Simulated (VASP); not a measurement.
# Sc5Al3Fe3Co9 in VASP: further runs

Runs on Sc5Al3Fe3Co9. Level: PBE. Tasks: single point.

Everything below comes from runs of VASP 6.6.1. Logs are shortened: lines on timing, memory, paths and dates and some standing lists are left out, and cuts for length are marked.

## (1) The cell of the first run

The cell holds a disordered packing, 20 atoms: a = 6.776 Å, b = 6.284 Å, c = 7.026 Å, α = 87.94°, β = 92.17°, γ = 87.54°.

## (2) Single point, PBE

INCAR reads:

```
  PREC = Accurate
  ENCUT = 520
  EDIFF = 1E-6
  ISMEAR = -1
  SIGMA = 0.0827
  LREAL = Auto
  LASPH = True
  NELM = 100
  ALGO = Normal
  ISIF = 2
  LWAVE = False
  LCHARG = True
  GGA = PE
  LELF = True
  LVHAR = True
  ISYM = 0
  NBANDS = 100
```

KPOINTS reads:

```
Automatic mesh
0
Gamma
  1 1 1
  0.25 0.25 0.25
```

POSCAR reads:

```
Sc5Al3Fe3Co9
1.0
    6.7732930000      0.1414810000     -0.1319230000
    0.1414810000      6.2815280000      0.1206830000
   -0.1319230000      0.1206830000      7.0232830000
Co Sc Al Fe
9 5 3 3
Direct
    0.5293821996      0.2598232368      0.2090977169
    0.8073332931      0.5903207668      0.0460732038
    0.1687979432      0.4595799141      0.9353695200
    0.4948607120      0.0021636685      0.5607870837
    0.7867888125      0.1718064310      0.4925335381
    0.2871130829      0.7088302210      0.6180578316
    0.8707500647      0.2286023883      0.1464506754
    0.3803428740      0.8652203393      0.2859468409
    0.0152631754      0.8656218958      0.0763021676
    0.5665356732      0.2986649124      0.8391070541
    0.4572401108      0.8288277461      0.9359521848
    0.9658965359      0.6500288056      0.7208293532
    0.1425135818      0.5082772330      0.3366950183
    0.6002759211      0.5643027922      0.4018011871
    0.0891189575      0.0079895337      0.4187986785
    0.9957769774      0.1990372190      0.7575268542
    0.2412817460      0.1603498667      0.1228096759
    0.2821736401      0.3374586597      0.5954589427
    0.7695745938      0.9590791214      0.8122971897
    0.7206021515      0.9527781243      0.2124990372
```

Potentials or basis: VASP PAW PBE potentials, release 64 (Co, Sc_sv, Al, Fe).

Command:

```sh
$ cat potpaw_PBE.64/Co/POTCAR potpaw_PBE.64/Sc_sv/POTCAR potpaw_PBE.64/Al/POTCAR potpaw_PBE.64/Fe/POTCAR > POTCAR
$ mpirun -np 1 vasp_std > vasp.out
```

OUTCAR:

```text
PREC = Accurate
   ENCUT = 520
   EDIFF = 1E-6
   ISMEAR = -1
   LREAL = Auto
   LASPH = True
   NELM = 100
   ISIF = 2
   GGA = PE
   ISYM = 0

 ion  position               nearest neighbor table
   1  0.529  0.260  0.209-  17 2.15  20 2.28   7 2.37  14 2.44   5 2.62  10 2.62   8 2.76   4 2.93
                             2 3.08  13 3.17
   2  0.807  0.590  0.046-   9 2.29   7 2.37  12 2.58  20 2.65   3 2.70  19 2.79  11 2.82  10 2.90
                            14 2.91  13 3.01   1 3.08
   3  0.169  0.460  0.935-  12 2.27  17 2.28  16 2.41  18 2.66   2 2.70   6 2.84  13 2.86   9 2.93
                            10 2.95   7 2.95  11 3.10
   4  0.495  0.002  0.561-   8 2.27   5 2.34   6 2.40  19 2.52  18 2.53  10 2.79  11 2.84  15 2.89
                             1 2.93  20 2.95  14 3.07
   5  0.787  0.172  0.493-  16 2.31  15 2.34   4 2.34  20 2.48   7 2.53  19 2.58   1 2.62  14 2.77
                            10 3.02
   6  0.287  0.709  0.618-  18 2.35  12 2.36   4 2.40  13 2.57  15 2.60   8 2.61  11 2.62  14 2.80
                             3 2.84
   7  0.871  0.229  0.146-  20 2.09   2 2.37   1 2.37   9 2.52   5 2.53  17 2.54  15 2.68  16 2.90
                            13 2.92  10 2.94   3 2.95  19 3.02
   8  0.380  0.865  0.286-   4 2.27  17 2.29  15 2.37  14 2.45  20 2.46  11 2.55   6 2.61   1 2.76
                             9 2.83  13 2.84
   9  0.015  0.866  0.076-   2 2.29  20 2.30  17 2.48  19 2.48   7 2.52  15 2.63   8 2.83  12 2.90
                            13 2.92   3 2.93  16 3.01  11 3.19
  10  0.567  0.299  0.839-  19 2.51  18 2.53   1 2.62   4 2.79   2 2.90   7 2.94   3 2.95   5 3.02
                            16 3.03  11 3.13  17 3.16
  11  0.457  0.829  0.936-  19 2.48   8 2.55   6 2.62  20 2.74   2 2.82   4 2.84  17 2.88   3 3.10
                            10 3.13   9 3.19
  12  0.966  0.650  0.721-   3 2.27   6 2.36  19 2.43   2 2.58  16 2.83   9 2.90  18 3.02  13 3.14
                            15 3.20  14 3.35
  13  0.143  0.508  0.337-  18 2.23   6 2.57  17 2.77   8 2.84   3 2.86   7 2.92   9 2.92   2 3.01
                            12 3.14  14 3.15   1 3.17  15 3.21  15 3.22
  14  0.600  0.564  0.402-   1 2.44   8 2.45   5 2.77   6 2.80  20 2.90   2 2.91  18 2.98   4 3.07
                            13 3.15  12 3.35
  15  0.089  0.008  0.419-   5 2.34   8 2.37  17 2.53   6 2.60   9 2.63   7 2.68  16 2.79  18 2.80
                            20 2.88   4 2.89  12 3.20  13 3.21  13 3.22
  16  0.996  0.199  0.758-  19 2.23   5 2.31   3 2.41  18 2.46  15 2.79  12 2.83   7 2.90  17 3.00
                             9 3.01  10 3.03
  17  0.241  0.160  0.123-   1 2.15   3 2.28   8 2.29   9 2.48  15 2.53   7 2.54  13 2.77  11 2.88
                            16 3.00  10 3.16
  18  0.282  0.337  0.595-  13 2.23   6 2.35  16 2.46   4 2.53  10 2.53   3 2.66  15 2.80  14 2.98
                            12 3.02
  19  0.770  0.959  0.812-  16 2.23  12 2.43  11 2.48   9 2.48  10 2.51   4 2.52   5 2.58   2 2.79
                            20 2.84   7 3.02
  20  0.721  0.953  0.212-   7 2.09   1 2.28   9 2.30   8 2.46   5 2.48   2 2.65  11 2.74  19 2.84
                            15 2.88  14 2.90   4 2.95

IMPORTANT INFORMATION: All symmetrisations will be switched off!
NOSYMM: (Re-)initialisation of all symmetry stuff for point group C_1.

----------------------------------------------------------------------------------------

                                     Primitive cell

  volume of cell :     298.4640

  direct lattice vectors                    reciprocal lattice vectors
     6.773293000  0.141481000 -0.131923000     0.147764522 -0.003382593  0.002833683
     0.141481000  6.281528000  0.120683000    -0.003382593  0.159326941 -0.002801296
    -0.131923000  0.120683000  7.023283000     0.002833683 -0.002801296  0.142484917

  length of vectors
     6.776054797  6.284280012  7.025558495     0.147830395  0.159387463  0.142540621

  position of ions in fractional coordinates (direct lattice)
     0.529382200  0.259823237  0.209097717
     0.807333293  0.590320767  0.046073204
     0.168797943  0.459579914  0.935369520
     0.494860712  0.002163669  0.560787084
     0.786788812  0.171806431  0.492533538
     0.287113083  0.708830221  0.618057832
[... 12 lines left out ...]
     0.769574594  0.959079121  0.812297190
     0.720602152  0.952778124  0.212499037

  ion indices of the primitive-cell ions
   primitive index   ion index
                 1           1
                 2           2
                 3           3
                 4           4
                 5           5
                 6           6
[... 12 lines left out ...]
                19          19
                20          20

----------------------------------------------------------------------------------------

 KPOINTS: Automatic mesh

Automatic generation of k-mesh.
 Grid dimensions read from file:
 generate k-points for:    1    1    1

 Generating k-lattice:

  Cartesian coordinates                     Fractional coordinates (reciprocal lattice)
     0.147764522 -0.003382593  0.002833683     1.000000000 -0.000000000  0.000000000
    -0.003382593  0.159326941 -0.002801296    -0.000000000  1.000000000 -0.000000000
     0.002833683 -0.002801296  0.142484917    -0.000000000  0.000000000  1.000000000

  Length of vectors
     0.147830395  0.159387463  0.142540621

  Shift w.r.t. Gamma in fractional coordinates (k-lattice)
     0.250000000  0.250000000  0.250000000

 Subroutine IBZKPT returns following result:
 ===========================================

 Found      1 irreducible k-points:

 Following reciprocal coordinates:
            Coordinates               Weight
  0.250000  0.250000  0.250000      2.000000
   k-points           NKPTS =      1   k-points in BZ     NKDIM =      1   number of bands    NBANDS=    100
   number of dos      NEDOS =    301   number of ions     NIONS =     20
   total plane-waves  NPLWV = 129600
   dimension x,y,z NGX =    50 NGY =   48 NGZ =   54
   dimension x,y,z NGXF=   100 NGYF=   96 NGZF=  108
   ions per type =               9   5   3   3
   NGX,Y,Z   is equivalent  to a cutoff of  12.27, 12.70, 12.78 a.u.
   NGXF,Y,Z  is equivalent  to a cutoff of  24.53, 25.40, 25.56 a.u.
 SYSTEM =  unknown system
   PREC   = accura    normal or accurate (medium, high low for compatibility)
   ISTART =      0    job   : 0-new  1-cont  2-samecut
   ICHARG =      2    charge: 1-file 2-atom 10-const
   ISPIN  =      1    spin polarized calculation?
   LNONCOLLINEAR =      F non collinear calculations
   LSORBIT =      F    spin-orbit coupling
   LASPH  =      T    aspherical Exc in radial PAW
   ENCUT  =  520.0 eV  38.22 Ry    6.18 a.u.  12.60 11.68 13.06*2*pi/ulx,y,z
   NELM   =    100;   NELMIN=  2; NELMDL= -5     # of ELM steps
   EDIFF  = 0.1E-05   stopping-criterion for ELM
   LREAL  =      T    real-space projection
   EDIFFG = 0.1E-04   stopping-criterion for IOM
   NSW    =      0    number of steps for IOM
   IBRION =     -1    ionic relax: 0-MD 1-quasi-New 2-CG
   NFREE  =      0    steps in history (QN), initial steepest desc. (CG)
   ISIF   =      2    stress and relaxation
   ISYM   =      0    0-nonsym 1-usesym 2-fastsym
   POTIM  = 0.5000    time-step for ionic-motion
   TEBEG  =    0.0;   TEEND  =   0.0 temperature during run
   PSTRESS=    0.0 pullay stress
   NELECT =     169.0000    total number of electrons
   NUPDOWN=      -1.0000    fix difference up-down
   EMIN   =  10.00;   EMAX   =-10.00  energy-range for DOS
   EFERMI =   0.00;   METHOD = LEGACY
   ISMEAR =    -1;   SIGMA  =   0.08  broadening in eV -4-tet -1-fermi 0-gaus
   EFERMI_NEDOS =   21; number of points for ismear=-14 and -15
   IALGO  =     38    algorithm
   IMIX   =      4    mixing-type and parameters
     AMIX     =   0.40;   BMIX     =  1.00
     AMIX_MAG =   1.60;   BMIX_MAG =  1.00
  volume/ion in A,a.u.               =      14.92       100.71
  Fermi-wavevector in a.u.,A,eV,Ry     =   1.354378  2.559403 24.957693  1.834339
  Thomas-Fermi vector in A             =   2.481554
   LORBIT       =      0    0 simple, 1 ext, 2 COOP (PROOUT), +10 PAW based schemes
   GGA     = PE    functional components
   LHFCALC =     F    Hartree Fock is set to
   AEXX    =    0.0000 exact exchange contribution
   IVDW    =     0    specifies the selected vdW correction
   LEPSILON=     F    determine dielectric tensor
   LRPA    =     F    only Hartree local field effects (RPA)
 non-spin polarized calculation
  energy-cutoff  :      520.00
  volume of cell :      298.46
 maximum number of plane-waves:      8036
 NGX is ok and might be reduce to    50
   NGX = 25   NGY = 23   NGZ = 27

 number of electron     169.0000000 magnetization

 Free energy of the ion-electron system (eV)
  ---------------------------------------------------
  ext. energy  EPLUGINS =         0.00000000
  ---------------------------------------------------
  free energy    TOTEN  =      -128.30067507 eV

  energy without entropy =     -127.64565135  energy(sigma->0) =     -127.97316321

 E-fermi :   6.4848     XC(G=0): -11.4701

 val. band max:        6.4618607375   @ k =   0.2500   0.2500   0.2500
 cond. band min:       6.5620107870   @ k =   0.2500   0.2500   0.2500
 fundamental gap:      0.1001500495
 Fermi energy:         6.4848340633

 k-point     1 :       0.2500    0.2500    0.2500
  band No.  band energies     occupation
      1     -42.7461      2.00000
      2     -42.5347      2.00000
      3     -42.5172      2.00000
      4     -42.3108      2.00000
      5     -42.1230      2.00000
      6     -21.4780      2.00000
[... 88 lines left out ...]
     95       7.4007      0.00003
     96       7.5742      0.00000
 [bands above 96 left out]

------------------------ aborting loop because EDIFF is reached ----------------------------------------

  FORCE on cell =-STRESS in cart. coord.  units (eV):
  Direction    XX          YY          ZZ          XY          YZ          ZX
  --------------------------------------------------------------------------------------
  -------------------------------------------------------------------------------------
  Total        3.3996253     -1.5120858     -7.5015647      4.0547129      1.5271868      2.2675957
  in kB       18.2494480     -8.1169923    -40.2689720     21.7660087      8.1980552     12.1726270
  external PRESSURE =     -10.0455054 kB  Pullay stress =       0.0000000 kB

 VOLUME and BASIS-vectors are now :
 -----------------------------------------------------------------------------
  energy-cutoff  :      520.00
  volume of cell :      298.46
      direct lattice vectors                 reciprocal lattice vectors
     6.773293000  0.141481000 -0.131923000     0.147764522 -0.003382593  0.002833683
     0.141481000  6.281528000  0.120683000    -0.003382593  0.159326941 -0.002801296
    -0.131923000  0.120683000  7.023283000     0.002833683 -0.002801296  0.142484917

 POSITION                                       TOTAL-FORCE (eV/Angst)
 -----------------------------------------------------------------------------------
      3.59484      1.73222      1.43007         0.977898      0.245966      1.200784
      5.54575      3.82790      0.28832        -0.441860      0.020573      0.672530
      1.08494      3.02363      6.60256         0.565530      0.757783      0.082808
      3.27816      0.15128      3.87354         0.252787      0.833086     -0.164688
      5.28848      1.24996      3.37614        -0.926343      0.092262      0.040144
      1.96345      4.56775      4.38846         0.869140     -0.358791     -0.437787
[... 12 lines left out ...]
      5.24109      6.23139      5.71921        -1.203384     -0.437367      0.432226
      4.98762      6.11250      1.51236        -0.556802     -1.840838      0.003326
 -----------------------------------------------------------------------------------
    total drift:                                0.000586      0.001491      0.004691

  FREE ENERGIE OF THE ION-ELECTRON SYSTEM (eV)
  ---------------------------------------------------
  free  energy   TOTEN  =      -128.3006750745 eV

  energy  without entropy=     -127.6456513548  energy(sigma->0) =     -127.97316321
```

Run time: 3.7 min. Hardware: 1 thread of Intel Xeon Platinum 8488C (Sapphire Rapids), shared host; peak memory 0.35 GiB.

What came out:

```yaml
Free_energy: -128.3007 eV
Pressure: -1.0 GPa
Largest_force: 2.409 eV/Å
Band_gap_on_the_k_mesh: zero (an odd number of electrons rules out a gap without spin polarisation)
```

Forces in eV/Å, atoms in the order of the input:
```
Co   0.978  0.246  1.201
Co  -0.442  0.021  0.673
Co   0.566  0.758  0.083
Co   0.253  0.833 -0.165
Co  -0.926  0.092  0.040
Co   0.869 -0.359 -0.438
Co   1.444  1.133 -1.078
Co  -0.185  0.053  0.248
Co   0.745 -0.099 -0.121
Sc   0.146  1.047  0.347
Sc  -0.417 -1.269 -0.109
Sc  -1.131  0.834 -0.353
Sc  -1.267  0.686 -1.778
Sc   0.633 -0.068  0.166
Al  -0.348 -0.423  0.859
Al   1.471  0.192  0.988
Al  -1.731 -0.445 -1.616
Fe   1.103 -0.954  0.617
Fe  -1.203 -0.437  0.432
Fe  -0.557 -1.841  0.003
```

Caveat: the k points lie up to 1.00 Å⁻¹ apart, too coarse for converged energies and pressures of a metal; the atoms stand as in a frame of molecular dynamics; the run has no spin polarisation. Spin polarisation is off, so any magnetic state and its effect on volume and gap are missing.

(Continued in part 2 of 2.)
